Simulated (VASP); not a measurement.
Calculation: PBE GGA, VASP's PBE PAW potentials (set 64) (plane waves; VASP).

Input for VASP

File POSCAR:
```
TiS2
1
    1.7050000000    -2.9531470000     0.0000000000
    1.7050000000     2.9531470000     0.0000000000
    0.0000000000     0.0000000000     5.7000000000
Ti S
1 2
Direct
  0.0000000000   0.0000000000   0.0000000000
  0.3333330000   0.6666670000   0.2500000000
  0.6666670000   0.3333330000   0.7500000000
```

File KPOINTS:
```
K-points
0
G
 9 9 5
```

**INCAR**
```
! general
SYSTEM  = TiS2
PREC    = Accurate
ENCUT   = 400
LREAL   = .FALSE.
LASPH   = .TRUE.

! electronic loop
EDIFF   = 1E-6
NELM    = 100
ALGO    = Normal
LMAXMIX = 4

! smearing
ISMEAR  = 1
SIGMA   = 0.1

! functional
GGA     = PE

! ions
ISIF    = 2

! output
LWAVE   = .FALSE.
LCHARG  = .FALSE.
```

POTCAR, in this order: Ti_sv S (PBE.64 set). Program: vasp_std.

The run wrote:

### OSZICAR
```
       N       E                     dE             d eps       ncg     rms          rms(c)
DAV:   1     0.182188152609E+03    0.18219E+03   -0.10344E+04  1600   0.126E+03
DAV:   2    -0.535690472958E+01   -0.18755E+03   -0.18596E+03  1816   0.344E+02
DAV:   3    -0.233000449683E+02   -0.17943E+02   -0.17118E+02  2488   0.993E+01
DAV:   4    -0.237398146702E+02   -0.43977E+00   -0.43965E+00  2112   0.158E+01
DAV:   5    -0.237591284593E+02   -0.19314E-01   -0.19313E-01  2560   0.281E+00    0.147E+01
DAV:   6    -0.210639246023E+02    0.26952E+01   -0.42836E+01  2224   0.524E+01    0.116E+01
DAV:   7    -0.202247918574E+02    0.83913E+00   -0.22522E+01  2288   0.336E+01    0.588E+00
DAV:   8    -0.200057766008E+02    0.21902E+00   -0.45012E+00  2056   0.166E+01    0.317E+00
DAV:   9    -0.199202430991E+02    0.85534E-01   -0.66225E-01  2096   0.641E+00    0.564E-01
DAV:  10    -0.199213313960E+02   -0.10883E-02   -0.15287E-02  1784   0.109E+00    0.371E-01
DAV:  11    -0.199242100757E+02   -0.28787E-02   -0.17899E-02  2528   0.880E-01    0.394E-01
DAV:  12    -0.199215228116E+02    0.26873E-02   -0.19993E-02  2376   0.964E-01    0.664E-02
DAV:  13    -0.199216113649E+02   -0.88553E-04   -0.88251E-04  2032   0.223E-01    0.591E-02
DAV:  14    -0.199215590714E+02    0.52294E-04   -0.23815E-04  2168   0.116E-01    0.121E-02
DAV:  15    -0.199215582202E+02    0.85112E-06   -0.16422E-05  2072   0.249E-02    0.709E-03
DAV:  16    -0.199215581342E+02    0.86088E-07   -0.17108E-06  1312   0.839E-03
   1 F= -.19921558E+02 E0= -.19921553E+02  d E =-.165967E-04
```

File OUTCAR:
```
------------------------ aborting loop because EDIFF is reached ----------------------------------------
  FORCE on cell =-STRESS in cart. coord.  units (eV):
  Direction    XX          YY          ZZ          XY          YZ          ZX
  --------------------------------------------------------------------------------------
  Total       -0.0306286     -0.0306286      0.3290115     -0.0000000      0.0000000     -0.0000000
  in kB       -0.8549163     -0.8549165      9.1834816     -0.0000000      0.0000000     -0.0000000
  external PRESSURE =       2.4912163 kB  Pullay stress =       0.0000000 kB
  volume of cell :       57.40
      direct lattice vectors                 reciprocal lattice vectors
     1.705000000 -2.953147000  0.000000000     0.293255132 -0.169310908  0.000000000
     1.705000000  2.953147000  0.000000000     0.293255132  0.169310908  0.000000000
     0.000000000  0.000000000  5.700000000     0.000000000  0.000000000  0.175438596
  FREE ENERGIE OF THE ION-ELECTRON SYSTEM (eV)
  ---------------------------------------------------
  free  energy   TOTEN  =       -19.9215581342 eV

  energy  without entropy=      -19.9215415375  energy(sigma->0) =      -19.92155260
```
(Selected blocks of OUTCAR.)

The compound is TiS2 in the 1T layered structure. The cell was not relaxed at this level.
